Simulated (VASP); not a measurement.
Computed with LDA (Ceperley-Alder, Perdew-Zunger), VASP's LDA PAW potentials (set 64) (plane waves; VASP).

A VASP calculation is set up with these files.

### POSCAR
```
BaZrO3
1.0
  3.9224266962   0.0000000000   0.0000000000
  0.0000000000   3.9224266962   0.0000000000
  0.0000000000   0.0000000000   3.9224266962
Ba Zr O
1 1 3
Cart
  0.0000000000   0.0000000000   0.0000000000
  1.9612133481   1.9612133481   1.9612133481
  1.9612133481   0.0000000000   1.9612133481
  0.0000000000   1.9612133481   1.9612133481
  1.9612133481   1.9612133481   0.0000000000
```

INCAR:
```
SYSTEM=BaZrO3
PREC=Accurate; ENCUT=620; LREAL=.FALSE.
LASPH=.TRUE.
EDIFF=1E-6; NELM=100; ALGO=Normal
LMAXMIX=4
ISMEAR=0; SIGMA=0.05
IBRION=2; NSW=40; ISIF=3
EDIFFG=-0.02; PSTRESS=450
LWAVE=.FALSE.; LCHARG=.FALSE.
```

**KPOINTS**
```
Automatic
0
G
  6 6 6
```

POTCAR, in this order: Ba_sv Zr_sv O (LDA.64 set). Program: vasp_std.

What VASP printed:

OUTCAR:
```
 ion  position               nearest neighbor table
   1  0.000  0.000  0.000-   3 2.77   4 2.77   5 2.77   3 2.77   4 2.77   4 2.77   5 2.77   4 2.77
                             3 2.77   5 2.77   3 2.77   5 2.77   2 3.40   2 3.40   2 3.40   2 3.40
   2  0.500  0.500  0.500-   3 1.96   4 1.96   5 1.96   5 1.96   3 1.96   4 1.96   1 3.40   1 3.40
                             1 3.40   1 3.40   1 3.40   1 3.40   1 3.40   1 3.40
   3  0.500  0.000  0.500-   2 1.96   2 1.96   1 2.77   1 2.77   1 2.77   1 2.77
   4  0.000  0.500  0.500-   2 1.96   2 1.96   1 2.77   1 2.77   1 2.77   1 2.77
   5  0.500  0.500  0.000-   2 1.96   2 1.96   1 2.77   1 2.77   1 2.77   1 2.77
  LATTYP: Found a simple cubic cell.
 ALAT       =     3.9224266962
 Subroutine PRICEL returns:
 Original cell was already a primitive cell.
 Subroutine GETGRP returns: Found 48 space group operations
The static configuration has the point symmetry O_h .
The dynamic configuration has the point symmetry O_h .
 Subroutine INISYM returns: Found 48 space group operations
 Subroutine IBZKPT returns following result:
 Found     20 irreducible k-points:

 Following reciprocal coordinates:
            Coordinates               Weight
  0.000000  0.000000  0.000000      1.000000
  0.166667  0.000000  0.000000      6.000000
  0.333333  0.000000  0.000000      6.000000
  0.500000  0.000000  0.000000      3.000000
  0.166667  0.166667  0.000000     12.000000
  0.333333  0.166667  0.000000     24.000000
  0.500000  0.166667  0.000000     12.000000
  0.333333  0.333333  0.000000     12.000000
  0.500000  0.333333  0.000000     12.000000
  0.500000  0.500000  0.000000      3.000000
  0.166667  0.166667  0.166667      8.000000
  0.333333  0.166667  0.166667     24.000000
  0.500000  0.166667  0.166667     12.000000
  0.333333  0.333333  0.166667     24.000000
  0.500000  0.333333  0.166667     24.000000
  0.500000  0.500000  0.166667      6.000000
  0.333333  0.333333  0.333333      8.000000
  0.500000  0.333333  0.333333     12.000000
  0.500000  0.500000  0.333333      6.000000
...
```

File OSZICAR:
```
       N       E                     dE             d eps       ncg     rms          rms(c)
DAV:   1     0.371957326793E+03    0.37196E+03   -0.25753E+04   960   0.193E+03
DAV:   2    -0.302019078355E+02   -0.40216E+03   -0.39446E+03  1216   0.445E+02
DAV:   3    -0.511423465969E+02   -0.20940E+02   -0.20923E+02  1632   0.986E+01
DAV:   4    -0.515142818015E+02   -0.37194E+00   -0.37188E+00  1296   0.110E+01
DAV:   5    -0.515206603507E+02   -0.63785E-02   -0.63783E-02  1448   0.114E+00    0.477E+01
DAV:   6    -0.443853821479E+02    0.71353E+01   -0.40994E+01  1160   0.472E+01    0.228E+01
DAV:   7    -0.443760704738E+02    0.93117E-02   -0.26416E+00  1376   0.106E+01    0.120E+01
DAV:   8    -0.443469780226E+02    0.29092E-01   -0.16097E-01  1216   0.348E+00    0.661E-01
DAV:   9    -0.443431505539E+02    0.38275E-02   -0.49295E-02  1232   0.129E+00    0.355E-01
DAV:  10    -0.443430566701E+02    0.93884E-04   -0.88362E-03  1336   0.868E-01    0.166E-01
DAV:  11    -0.443429338989E+02    0.12277E-03   -0.10127E-03  1224   0.291E-01    0.255E-02
DAV:  12    -0.443429290848E+02    0.48141E-05   -0.48073E-05  1392   0.537E-02    0.116E-02
DAV:  13    -0.443429291185E+02   -0.33742E-07   -0.23061E-06  1000   0.129E-02
   1 F= -.27393056E+02 E0= -.27393056E+02  d E =-.273931E+02
```

File OUTCAR:
```
------------------------ aborting loop because EDIFF is reached ----------------------------------------
  FORCE on cell =-STRESS in cart. coord.  units (eV):
  Direction    XX          YY          ZZ          XY          YZ          ZX
  --------------------------------------------------------------------------------------
  Total       16.9140508     16.9140508     16.9140508      0.0000000      0.0000000     -0.0000000
  in kB      449.0489712    449.0489712    449.0489712      0.0000000      0.0000000     -0.0000000
  external PRESSURE =      -0.9510288 kB  Pullay stress =     450.0000000 kB
  volume of cell :       60.35
      direct lattice vectors                 reciprocal lattice vectors
     3.922426696  0.000000000  0.000000000     0.254944216  0.000000000  0.000000000
     0.000000000  3.922426696  0.000000000     0.000000000  0.254944216  0.000000000
     0.000000000  0.000000000  3.922426696     0.000000000  0.000000000  0.254944216
 POSITION                                       TOTAL-FORCE (eV/Angst)
 -----------------------------------------------------------------------------------
      0.00000      0.00000      0.00000         0.000000      0.000000      0.000000
      1.96121      1.96121      1.96121         0.000000      0.000000      0.000000
      1.96121      0.00000      1.96121         0.000000      0.000000      0.000000
      0.00000      1.96121      1.96121         0.000000      0.000000      0.000000
      1.96121      1.96121      0.00000         0.000000      0.000000      0.000000
 -----------------------------------------------------------------------------------
    total drift:                                0.000000     -0.000000     -0.000000
  FREE ENERGIE OF THE ION-ELECTRON SYSTEM (eV)
  ---------------------------------------------------
  free  energy   TOTEN  =       -44.3429291185 eV

  energy  without entropy=      -44.3429291185  energy(sigma->0) =      -44.34292912
  enthalpy is  TOTEN    =       -27.3930564666 eV   P V=       16.9498726519

 reached required accuracy - stopping structural energy minimisation
```
(Selected blocks of OUTCAR.)

The compound is BaZrO3 held in the cubic perovskite structure. The forces vanish by symmetry, so the run doesn't test octahedral tilts, which pressure favours in this compound. It was relaxed first under an external pressure of 45 GPa.
